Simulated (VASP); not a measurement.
```
Nb
1.0
   -1.63324     1.63324     1.63324
    1.63324    -1.63324     1.63324
    1.63324     1.63324    -1.63324
Nb
1
Direct
  0.00000   0.00000   0.00000
```

Level of theory: PBEsol GGA, VASP's PBE PAW potentials (set 64) (plane waves; VASP). Numerical set-up: 480 eV cut-off, 18×18×18 Γ-centred mesh, first-order Methfessel-Paxton smearing of 0.10 eV, potentials Nb_sv.

Stress in GPa, positive for a compressed cell; the cube axes lie along x, y and z, and the ions stay on their sites.

```json
[
 {"strain": "none", "σxx": "0.46", "σyy": "0.46", "σzz": "0.46"},
 {"strain": "εzz = +0.5 %", "σxx": "-0.22", "σyy": "-0.22", "σzz": "-0.92"},
 {"strain": "εzz = -0.5 %", "σxx": "1.14", "σyy": "1.14", "σzz": "1.87"},
 {"strain": "εzz = +1.0 %", "σxx": "-0.89", "σyy": "-0.89", "σzz": "-2.21"},
 {"strain": "εzz = -1.0 %", "σxx": "1.85", "σyy": "1.85", "σzz": "3.28"},
 {"strain": "εzz = +1.5 %", "σxx": "-1.56", "σyy": "-1.56", "σzz": "-3.41"},
 {"strain": "εzz = -1.5 %", "σxx": "2.61", "σyy": "2.61", "σzz": "4.64"},
 {"strain": "εzz = +2.0 %", "σxx": "-2.22", "σyy": "-2.22", "σzz": "-4.53"},
 {"strain": "εzz = -2.0 %", "σxx": "3.42", "σyy": "3.42", "σzz": "5.95"}
]
```

### Question
Fit C11 and C12 to these rows, and predict the stress for εzz = -3.0 %.

### Answer
Least squares on Δσ_i = −C11 ε_i − C12 (ε_j + ε_k) over all components shown gives C11 = 266 GPa and C12 = 140 GPa, and so σxx, σyy, σzz = 4.65, 4.65, 8.44 GPa. The run gave 5.24, 5.24, 8.44 GPa; the difference holds the non-linear terms and numerical noise.

Left out are shears, moved atoms, failed runs and, from the fit, strains over 2.5 %.

The compound is Nb in the bcc structure.
